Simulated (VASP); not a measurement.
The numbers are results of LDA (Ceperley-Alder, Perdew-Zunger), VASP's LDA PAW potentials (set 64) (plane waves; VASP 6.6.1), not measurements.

Input for VASP

### KPOINTS
```
K-points
0
gamma
 4 4 4
```

File POSCAR:
```
HfGe2
1
    1.9077000000    -7.5020000000     0.0000000000
    1.9077000000     7.5020000000     0.0000000000
    0.0000000000     0.0000000000     3.7798000000
Hf Ge
2 4
Direct
  0.8940000000   0.1060000000   0.2500000000
  0.1060000000   0.8940000000   0.7500000000
  0.2500000000   0.7500000000   0.2500000000
  0.7500000000   0.2500000000   0.7500000000
  0.5590000000   0.4410000000   0.2500000000
  0.4410000000   0.5590000000   0.7500000000
```

**INCAR**
```
# general
SYSTEM  = HfGe2
PREC    = Accurate
ENCUT   = 300   # plane-wave cut-off (eV)
LREAL   = .FALSE.   # projection in real space or not
LASPH   = .TRUE.

# electronic loop
EDIFF   = 1E-6   # SCF stop (eV)
NELM    = 100
ALGO    = Normal   # blocked Davidson
LMAXMIX = 6

# smearing
ISMEAR  = -1   # Fermi-Dirac
SIGMA   = 0.136   # width (eV)

# ions
ISIF    = 2   # forces and stress, cell fixed

# output
LWAVE   = .FALSE.
LCHARG  = .FALSE.
```

POTCAR, in this order: Hf_pv Ge_d (LDA.64 set). Program: vasp_std.

Problem. What will the output report for the number of irreducible k-points (NKPTS), largest plane-wave count, number of space-group operations, FFT grid (NGX, NGY, NGZ)?

Solution. 
- number of irreducible k-points (NKPTS): 21
- largest plane-wave count: 1291
- number of space-group operations: 8
- FFT grid (NGX, NGY, NGZ): 48 × 48 × 24

The structure comes from a measured HfGe2 entry of the Crystallography Open Database, whose conditions weren't checked. The cell was not relaxed at this level. The k-mesh is coarse (spacing up to 0.42 per Å, 2π included), so the numbers may not be converged in it.
